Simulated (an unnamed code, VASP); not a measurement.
# Al: VASP beside the unnamed code, part 2 of 2

Wanted: the spread between two codes on one cell, functional and k mesh. The cell is taken from a series of runs on this material, whose earlier steps may have relaxed, scaled, displaced or heated it; both programs get it as it stands.

VASP 6.6.1 and the unnamed code.

So far: The structure; VASP: zone-centre phonons, PBEsol, pair 1.

## 3. The unnamed code: zone-centre phonons, PBEsol, pair 1

Level of this step: the unnamed code beside VASP: Kohn-Sham DFT, plane waves, PBEsol (unnamed code).

The unnamed code runs on its PAW soft_1 files.

The same cell, functional, mesh and smearing now go to the unnamed code, which takes its cutoff from its data sets.

input.yaml

```yaml
crystal:
  lattice:
    - [1.9998446809, 1.9998446809, 0.0]
    - [-3.4041548846, 3.4041548846, 0.0]
    - [0.0, 0.0, 33.0973881346]
  atoms:
    - { symbol: Al, position: [0.75, 0.415941041, 0.187707621] }
    - { symbol: Al, position: [0.25, -0.084058959, 0.187707621] }
    - { symbol: Al, position: [0.25, 0.25, 0.2574221254] }
    - { symbol: Al, position: [0.75, 0.75, 0.2574221254] }
    - { symbol: Al, position: [0.25, 0.584058959, 0.3271366299] }
    - { symbol: Al, position: [0.75, 0.084058959, 0.3271366299] }
  periodic: [true, true, false]
kpoints:
  mp_grid: { grid: [12, 8, 1] }
hamiltonian:
  xc: pbesol
  pseudopotentials: { kind: paw, paw: { folder: soft_1 }, xc_functional: pbe }
scf:
  occupations: { method: methfessel_paxton, width: 0.2 }
output:
  eigenvalues: true
phonons:
  method: dfpt
```

On the command line:

```sh
> dft run input.yaml --threads 4 --pin off --max-ram 16384MiB --backend cpu --events-out ev --progress --plain --runs-dir out
```

Numbers of over 12 decimals in the logs are rounded to 6 here.

The program printed:

```text
Warning: crystal.symmetry: narrowed to the stabiliser of the run's FFT grids — unitary ops 8 → 4. A phonons.method: dfpt run fills in the rows of the dynamical matrix that it does not solve by its symmetry operations, which is exact only for operations that map its FFT grids onto themselves: filled in by any other, the frequencies could depend on the order in which like atoms are typed, or, by more than the grids' own error, on where the crystal sits among the grids' points. Excluded: 4 operations. The run can therefore solve more perturbations, solve them on more k-points, or both, and cost more. [rest of the remark cut]
Engine: dft, aarch64-unknown-linux-gnu
Pseudopotentials: kind: paw
Pseudopotential: Al, paw, valence charge 3, recommended cutoff 420 eV (normal), soft_1/Al.paw
Functional definition: PBEsol
  exchange = pbesol_x
  correlation = pbesol_c
Crystal: 6 atoms, lattice volume = 450.640 Å³
Basis set: ecut = 420 eV, 8843 PW (Γ), exchange–correlation on 40×72×450 points (8 copies of the dense FFT grid, shifted against one another)
Bands: 15, of which v1, the nominal top of the filled ones, is band 9 counted from 1 (8 counted from 0)
Symmetry: 8 space group operations
k-points: 50 of 96 (irreducible under 1 space group operation, time reversal used)
Non-local potential: Al, projectors of the file, l = 0: 2, l = 1: 2, l = 2: 1
PAW form: soft (Blöchl's): semilocal exchange-correlation on the pseudo side does not see the compensation charge
PAW frozen core: Al, regenerated for the run's functional, and the local potential with it (the file was generated under x = pbe(κ = 0.804, μ = 0.219515), c = pbe(β = 0.066725))
PAW one-centre angular grid: Al, 110 points (default); XC on 64 Gauss nodes
Initial density: superposition of atomic densities (neutral atoms: chi_scale 0, normalization atom)
Initial wavefunctions: pseudopotential atomic-orbital guess
Functional: x = pbesol(κ = 0.804, μ = 0.123457), c = pbesol(β = 0.046)
SCF iter   1: F=—  HF=-3147.027378 eV  |F-HF|=—  |Δ(HF+E_count)|=         —  Δρ=1.48e-2  dr2=6.81e0  ethr=3.10e-3  ⟨swp⟩=11.7  Hψ=7724  notcnv=0
preconditioner: auto → LDOS  [metal: Δε(μ)=0.052 eV  Ē_g=6.667 eV  σ=0.200 eV  W_gap=0.21  n_scr=34 (ndim 8)  ℏωp=7.4 eV  f_vac=0.676  D(μ)=2.70/eV (n_scr^D=10)  β→1.0]
SCF iter   2: F=—  HF=-3145.985917 eV  |F-HF|=—  |Δ(HF+E_count)|=    1.04e0  S|Δr|=    0.00e0  Δρ=9.09e-3  dr2=2.25e0  ethr=3.10e-3  ⟨swp⟩=5.0  Hψ=2475  notcnv=0  defer=37
SCF iter   3: F=—  HF=-3145.699119 eV  |F-HF|=—  |Δ(HF+E_count)|=   2.87e-1  S|Δr|=    0.00e0  Δρ=1.47e-3  dr2=8.31e-2  ethr=3.10e-3  ⟨swp⟩=4.1  Hψ=2118  notcnv=0  defer=38
SCF iter   4: F=—  HF=-3145.684418 eV  |F-HF|=—  |Δ(HF+E_count)|=   1.47e-2  S|Δr|=    0.00e0  Δρ=2.46e-4  dr2=8.71e-4  ethr=4.62e-4  ⟨swp⟩=3.0  Hψ=1422  notcnv=0  defer=29
SCF iter   5: F=—  HF=-3145.684687 eV  |F-HF|=—  |Δ(HF+E_count)|=   2.69e-4  S|Δr|=    0.00e0  Δρ=5.67e-5  dr2=2.67e-5  ethr=4.84e-6  ⟨swp⟩=3.4  Hψ=1688  notcnv=0  defer=29
SCF iter   6: F=—  HF=-3145.684695 eV  |F-HF|=—  |Δ(HF+E_count)|=   8.47e-6  S|Δr|=    0.00e0  Δρ=8.92e-6  dr2=8.68e-7  ethr=1.49e-7  ⟨swp⟩=3.1  Hψ=1497  notcnv=0  defer=29
SCF iter   7: F=—  HF=-3145.684680 eV  |F-HF|=—  |Δ(HF+E_count)|=   1.59e-5  S|Δr|=    0.00e0  Δρ=1.52e-6  dr2=4.49e-8  ethr=4.82e-9  ⟨swp⟩=3.0  Hψ=1478  notcnv=0  defer=32
SCF iter   8: F=—  HF=-3145.684680 eV  |F-HF|=—  |Δ(HF+E_count)|=   3.49e-8  S|Δr|=    0.00e0  Δρ=2.02e-7  dr2=6.48e-10  ethr=2.49e-10  ⟨swp⟩=3.0  Hψ=1468  notcnv=0  defer=32
SCF iter   9: F=—  HF=-3145.684680 eV  |F-HF|=—  |Δ(HF+E_count)|=   4.53e-9  S|Δr|=    0.00e0  Δρ=4.65e-8  dr2=4.24e-11  ethr=3.60e-12  ⟨swp⟩=3.4  Hψ=1624  notcnv=0  defer=32
SCF iter  10: F=-3145.684680 eV  HF=-3145.684680 eV  |F-HF|=1.05e-11  |Δ(HF+E_count)|=  4.68e-10  S|Δr|=    0.00e0  Δρ=4.63e-9  dr2=2.83e-13  ethr=1.00e-12  ⟨swp⟩=18.9  Hψ=7479  notcnv=0
SCF 1 converged in 10 iterations: F = -3145.684680 eV  dr2 = 2.83e-13
  greatest PAW one-centre occupation: 0.466 electrons in one spin orbital (limit 2), on the Al atom at site 5 (counted from 0), in its partial waves of l = 0
DFPT response loops at Γ: preconditioner auto → none (partly filled bands, converged f_vac=0.700); β = 0.50; Broyden in place of MSR1
SCF converged after 10 iterations
Stability not checked: this state was not tested for a lower state beside it, because cold or Methfessel-Paxton smearing, or corrected tetrahedra, fill the levels in a way that the test cannot read (fill_not_monotonic; see scf.lower_state_search)
Free energy (F): -3145.684680 eV
Harris-Foulkes:  -3145.684680 eV  (|F-HF|=1.05e-11)
Internal energy: -3145.675488 eV  (E = F + TS)
E sigma→0 (E₀):  -3145.682382 eV
Entropy (-TS):   -0.009192 eV (-1.532 meV/atom)
Fermi energy:    -3.807833 eV
Step filling:    the computed levels leave a gap of 0.0414 eV = 0.2 smearing widths at the electron count; against every level under it full and every level over it empty, smearing changes F+E_penalty+E_count by -3.573 meV and its σ→0 estimate by -1.275 meV
--- Per-component energies (eV) ---
  E_band       = -145.237863
  E_kinetic    = 132.343031
  E_local      = -12836.643755  (includes V_loc(G=0)·N_el)
  E_nonlocal   = 61.708537
  E_hartree    = 6345.487142
  E_xc         = -221.905038
  E_vxc        = -172.676306  (∫ρ·V_xc dr)
  E_paw        = -2740.516180  (= ΣΔE_a)
  E_vpaw       = -20.943683  (= ΣTr[D̂ρ^β])
  E_aug_tail   = -0.000018  (compensation charges beyond the density's cutoff)
  E_ewald      = 6113.735958
  E_core_change = 0.114834  (= ΣΔE_core)
  E_smearing   = -0.009192  (= −TS)
  E_closure    = 0.000000  (closes the sum)
  Σ components = -3145.684680   (vs F -3145.684680, Δ=0.00e0)
--- Band table (eV; the first three rows and the last of 50) ---
  k-point 0: bands = [... 5 lower, -7.1607, -7.1377, -6.5175, -4.1631, -3.9371, -3.6071, -1.1910 (-1.1910°), -1.1631 (-1.1631°), ... 2 higher]
  k-point 1: bands = [... 5 lower, -7.0671, -6.9617, -5.6618, -4.9228, -3.5138, -2.6332, -2.4377, -0.9188 (-0.9192°), ... 2 higher]
  k-point 2: bands = [... 5 lower, -6.8917, -6.7867, -5.0342, -3.7574, -3.3589, -3.2362, -0.8088 (-0.8088°), -0.6344 (-0.6348°), ... 2 higher]
  k-point 49: bands = [... 5 lower, -7.2729, -6.6847, -6.6847, -4.3354, -4.3354, -4.1156, -4.1156, -1.3406, ... 2 higher]
  ° read free of the cell's end (the report's vacuum.weakly_bound_levels)
--- Phonons (Γ-DFPT): 6 representative perturbations + reference, on 50 of 96 k-points (Σ response iterations 22) ---
  ASR residual: 4.474e-5 → 0.000e0 eV/Å²; symmetrization residual: 5.695e-7 eV/Å²
  The last average, over the group as it would stand without the narrowing to the FFT grids, took up to 8.178e-7 eV/Å² of the zone centre's force constants
  ASR residual per site (eV/Å²): 9.18e-6 9.18e-6 4.47e-5 4.47e-5 6.50e-6 6.50e-6
  Γ frequencies (cm⁻¹): 0.00 0.00 0.00 79.92 81.80 126.98 128.87 155.88 156.12 177.46 179.20 185.83 204.66 220.82 305.87 316.33 325.63 343.83
  non-analytic LO–TO correction: not included (Born effective charges unavailable; polar crystals: no LO–TO splitting at Γ)
```

Wall time 49 s (4 threads of Arm Neoverse V2, shared host); peak memory 1.6 GiB.

In the SCF lines HF is the Harris–Foulkes energy and dr2 the Hartree energy of the density residual, in eV; the loop may stop once dr2 is under the threshold and the program's other checks hold. Hψ counts applications of the Hamiltonian.

## 4. Comparison

Known differences besides the potentials themselves: the unnamed code cuts the interaction across the vacuum, VASP repeats the sheet without a dipole correction; the cutoff is 420 eV in the unnamed code and 500 eV in VASP; the unnamed code makes its cores anew for this functional, VASP keeps those of its PBE data sets. Total energies have different zeros and are not compared.

The two programs side by side:

| quantity | unnamed code | VASP | difference |
| --- | --- | --- | --- |
| optical mode 1 (cm⁻¹) | 79.9 | 80.1 | -0.19 % |
| optical mode 2 (cm⁻¹) | 81.8 | 81.9 | -0.16 % |
| optical mode 3 (cm⁻¹) | 127.0 | 127.4 | -0.34 % |
| optical mode 4 (cm⁻¹) | 128.9 | 129.2 | -0.29 % |
| optical mode 5 (cm⁻¹) | 155.9 | 156.7 | -0.54 % |
| optical mode 6 (cm⁻¹) | 156.1 | 157.9 | -1.15 % |
| optical mode 7 (cm⁻¹) | 177.5 | 179.5 | -1.11 % |
| optical mode 8 (cm⁻¹) | 179.2 | 180.5 | -0.71 % |
| optical mode 9 (cm⁻¹) | 185.8 | 186.6 | -0.41 % |
| optical mode 10 (cm⁻¹) | 204.7 | 205.7 | -0.49 % |
| optical mode 11 (cm⁻¹) | 220.8 | 228.8 | -3.50 % |
| optical mode 12 (cm⁻¹) | 305.9 | 306.8 | -0.30 % |
| optical mode 13 (cm⁻¹) | 316.3 | 320.4 | -1.28 % |
| optical mode 14 (cm⁻¹) | 325.6 | 327.5 | -0.57 % |
| optical mode 15 (cm⁻¹) | 343.8 | 345.1 | -0.36 % |

Modes are paired by rising frequency, not by their patterns, so a pair may set unlike modes beside each other; they are those without the splitting of longitudinal modes. Where the cell holds vacuum, a pressure given here is an average over it and none of the material.

## 5. VASP: zone-centre phonons, PBEsol, pair 2

Second derivatives magnify differences that forces hide, and they need a tight electronic threshold.

INCAR

```
SYSTEM = Al
PREC = Accurate
ENCUT = 500
EDIFF = 1E-08
NELM = 120
ISMEAR = 1
SIGMA = 0.2
LREAL = .FALSE.
ALGO = Normal
GGA = PS
NBANDS = 15
LORBIT = 11
LWAVE = .FALSE.
LCHARG = .FALSE.
ISIF = 2
IBRION = 8
LASPH = .TRUE.
GGA_COMPAT = .FALSE.
NELMDL = -8
KPAR = 2
```

POSCAR

```
Al
1.0
    1.9228979708      1.9228979708      0.0000000000
   -3.7081466103      3.7081466103      0.0000000000
    0.0000000000      0.0000000000     31.8800272000
Al
6
Direct
    0.8223545735      0.5000000000      0.1962340462
    0.1776454265      0.0000000000      0.1962340462
    0.5000000000      0.2500000000      0.2672519677
    0.5000000000      0.7500000000      0.2672519677
    0.1776454265      0.5000000000      0.3382698892
    0.8223545735      0.0000000000      0.3382698892
```

KPOINTS

```
Automatic mesh
0
Gamma
14 8 1
0 0 0
```

PAW data sets: Al (PBE family, release 64).

On the command line:

```sh
> mpirun -np 2 vasp_std
```

The program printed:

```text
[banner, memory and clock lines left out]
running    2 mpi-ranks, on    1 nodes
[...]
[... a notice as in an earlier step ...]

 LDA part: xc-table for (Slater+PW92), standard interpolation
 POSCAR, INCAR and KPOINTS ok, starting setup
[...]
entering main loop
       N       E                     dE             d eps       ncg     rms          rms(c)
DAV:   1     0.724953859543E+02    0.72495E+02   -0.50352E+03  1200   0.763E+02
DAV:   2    -0.201321183149E+02   -0.92628E+02   -0.86659E+02  1777   0.135E+02
DAV:   3    -0.236016791679E+02   -0.34696E+01   -0.34217E+01  1565   0.296E+01
DAV:   4    -0.237318494652E+02   -0.13017E+00   -0.13007E+00  2033   0.717E+00
[...]
DAV:  27    -0.225255530759E+02   -0.55389E-07   -0.77730E-10  1132   0.173E-04    0.184E-05
DAV:  28    -0.225255530962E+02   -0.20325E-07   -0.19996E-10  1006   0.108E-04    0.162E-05
DAV:  29    -0.225255530973E+02   -0.11293E-08   -0.36611E-11  1020   0.793E-05
   1 F= -.22525553E+02 E0= -.22526187E+02  d E =0.190316E-02
[...]
RMM:   8    -0.686812183299E-02    0.78343E-06    0.23600E-07  3004   0.733E-04    0.214E-04
RMM:   9    -0.686845344193E-02   -0.33161E-06    0.23143E-08  3056   0.318E-04    0.279E-05
RMM:  10    -0.686845378027E-02   -0.33834E-09    0.75689E-08  3347   0.815E-05    0.212E-05
 first order change of Fermi-energy  -0.15851E-02
 force on displaced ion       3 direction 1 :  -4.372   4.207  -0.003
 Linear response progress:
  Degree of freedom:   4/  4
       N       E                     dE             d eps       ncg     rms          rms(c)
RMM:   1    -0.152874429323E-01   -0.15287E-01    0.70183E-02  4097   0.679E-01
RMM:   2    -0.143216375253E-01    0.96581E-03   -0.10772E-03  2795   0.185E-01    0.568E-02
RMM:   3    -0.143033731576E-01    0.18264E-04   -0.79838E-04  3041   0.969E-02    0.366E-02
RMM:   4    -0.141457966509E-01    0.15758E-03   -0.94884E-05  3044   0.335E-02    0.195E-02
[...]
RMM:   9    -0.141785340572E-01    0.67376E-07   -0.14550E-08  3133   0.458E-04    0.813E-05
RMM:  10    -0.141786475798E-01   -0.11352E-06   -0.11263E-08  3113   0.298E-04    0.503E-05
RMM:  11    -0.141786545757E-01   -0.69960E-08   -0.28688E-08  3093   0.308E-04    0.573E-05
 first order change of Fermi-energy   0.80171E-05
 force on displaced ion       3 direction 3 :  -0.000  -0.000  -5.216
 Linear response finished
```

Hardware: 2 MPI ranks of AMD EPYC 7R43 (Zen 3), shared host.

Parts of OUTCAR (step 5):

```text
  Total        0.0577423      0.0577423      0.0320707      0.0031119      0.0000000     -0.0000000
  in kB        0.2034897      0.2034897      0.1130207      0.0109666      0.0000000     -0.0000000
[...]
0.34159      0.34159      6.25595        -0.000233     -0.000233     -0.003974
      0.03441      1.88849      8.52000         0.000000      0.000000      0.000000
     -1.81966      3.74256      8.52000        -0.000000      0.000000      0.000000
     -1.51248      2.19567     10.78405        -0.000233     -0.000233      0.003974
      1.58130      1.58130     10.78405         0.000233      0.000233      0.003974
 -----------------------------------------------------------------------------------
    total drift:                                0.000000     -0.000000     -0.000034

[... 1 further part left out ...]
```

## 6. The unnamed code: zone-centre phonons, PBEsol, pair 2

The same cell, functional, mesh and smearing now go to the unnamed code, which takes its cutoff from its data sets.

The cell is taken from a series of runs on this material, whose earlier steps may have relaxed, scaled, displaced or heated it; both programs get it as it stands.

input.yaml, the sections that differ from step 3:

```yaml
crystal:
  lattice:
    - [1.9228979708, 1.9228979708, 0.0]
    - [-3.7081466103, 3.7081466103, 0.0]
    - [0.0, 0.0, 31.8800272]
  atoms:
    - { symbol: Al, position: [-0.1776454265, 0.5, 0.1962340462] }
    - { symbol: Al, position: [0.1776454265, 0.0, 0.1962340462] }
    - { symbol: Al, position: [0.5, 0.25, 0.2672519677] }
    - { symbol: Al, position: [0.5, 0.75, 0.2672519677] }
    - { symbol: Al, position: [0.1776454265, 0.5, 0.3382698892] }
    - { symbol: Al, position: [-0.1776454265, 0.0, 0.3382698892] }
  periodic: [true, true, false]
kpoints:
  mp_grid: { grid: [14, 8, 1] }
# hamiltonian, scf, output, phonons: as in step 3
```

On the command line:

```sh
> dft run input.yaml --threads 4 --pin off --max-ram 16384MiB --backend cpu --events-out ev --progress --plain --runs-dir out
```

The program printed:

```text
[...]
Crystal: 6 atoms, lattice volume = 454.634 Å³
Basis set: ecut = 420 eV, 8931 PW (Γ), exchange–correlation on 40×72×432 points (8 copies of the dense FFT grid, shifted against one another)
Bands: 15, of which v1, the nominal top of the filled ones, is band 9 counted from 1 (8 counted from 0)
Symmetry: 8 space group operations
[...]
k-point 57: bands = [... 5 lower, -6.9649, -6.6146, -6.6146, -4.0612, -4.0612, -3.8553, -3.8553, -1.0985, ... 2 higher]
  ° read free of the cell's end (the report's vacuum.weakly_bound_levels)
[...]
ASR residual: 8.644e-5 → 0.000e0 eV/Å²; symmetrization residual: 6.409e-6 eV/Å²
[...]
ASR residual per site (eV/Å²): 8.64e-5 8.64e-5 3.31e-5 3.31e-5 5.71e-6 5.71e-6
[...]
[key lines of the parts left out:]
SCF converged after 9 iterations
Free energy (F): -3145.266849 eV
Fermi energy:    -4.072931 eV
```

The job ended after 58 s (4 threads of Arm Neoverse V2, shared host; peak memory 1.8 GiB).

## 7. Comparison

Both answers:

| quantity | unnamed code | VASP | difference |
| --- | --- | --- | --- |
| optical mode 1 (imaginary, printed as negative) (cm⁻¹) | -89.8 | -90.3 | +0.5 |
| optical mode 2 (imaginary, printed as negative) (cm⁻¹) | -19.0 | -17.9 | -1.0 |
| optical mode 3 (cm⁻¹) | 29.1 | 29.6 | -0.5 |
| optical mode 4 (cm⁻¹) | 74.7 | 75.0 | -0.42 % |
| optical mode 5 (cm⁻¹) | 92.7 | 93.1 | -0.37 % |
| optical mode 6 (cm⁻¹) | 110.6 | 110.9 | -0.25 % |
| optical mode 7 (cm⁻¹) | 152.2 | 152.7 | -0.35 % |
| optical mode 8 (cm⁻¹) | 175.0 | 175.5 | -0.27 % |
| optical mode 9 (cm⁻¹) | 181.4 | 182.2 | -0.41 % |
| optical mode 10 (cm⁻¹) | 203.2 | 203.7 | -0.29 % |
| optical mode 11 (cm⁻¹) | 206.0 | 206.5 | -0.25 % |
| optical mode 12 (cm⁻¹) | 257.6 | 259.3 | -0.67 % |
| optical mode 13 (cm⁻¹) | 291.1 | 292.1 | -0.36 % |
| optical mode 14 (cm⁻¹) | 304.1 | 304.9 | -0.27 % |
| optical mode 15 (cm⁻¹) | 398.8 | 400.4 | -0.38 % |

Modes are paired by rising frequency, not by their patterns, so a pair may set unlike modes beside each other; they are those without the splitting of longitudinal modes. Where the cell holds vacuum, a pressure given here is an average over it and none of the material.

## 8. Results

* r.m.s. difference of the optical zone-centre modes, each program's sorted by frequency (zone-centre phonons, PBEsol, pair 1): 2.6 cm⁻¹
* difference in optical mode 11 (zone-centre phonons, PBEsol, pair 1): -3.5 %
* r.m.s. difference of the optical zone-centre modes, each program's sorted by frequency (zone-centre phonons, PBEsol, pair 2): 0.84 cm⁻¹
* difference in optical mode 12 (zone-centre phonons, PBEsol, pair 2): -0.7 %

The r.m.s. difference of the optical zone-centre modes, each program's sorted by frequency is 2.6 cm⁻¹ (zone-centre phonons, PBEsol, pair 1). Among the rows given in per cent, the largest difference of the zone-centre phonons, PBEsol, pair 1 pair is in optical mode 11, -3.5 %. Among the rows given in per cent, the largest difference of the zone-centre phonons, PBEsol, pair 2 pair is in optical mode 12, -0.7 %. How closely two codes agree says nothing of how well the functional describes the real material.

[Lines on the potential files, build, host, timing and source positions are cut from VASP's logs without a mark.]

[Logs are printed without paths, hosts, clocks, repeated set-up lines and the standing remarks that a program may print on its own settings, such as how far it seeks lower states.]

[Hosts, paths, dates, database ids (printed as entryN), source tags and the programs' standing remarks are cut or masked in the printed files.]

[VASP runs that did not converge can be left out without a line of their own.]
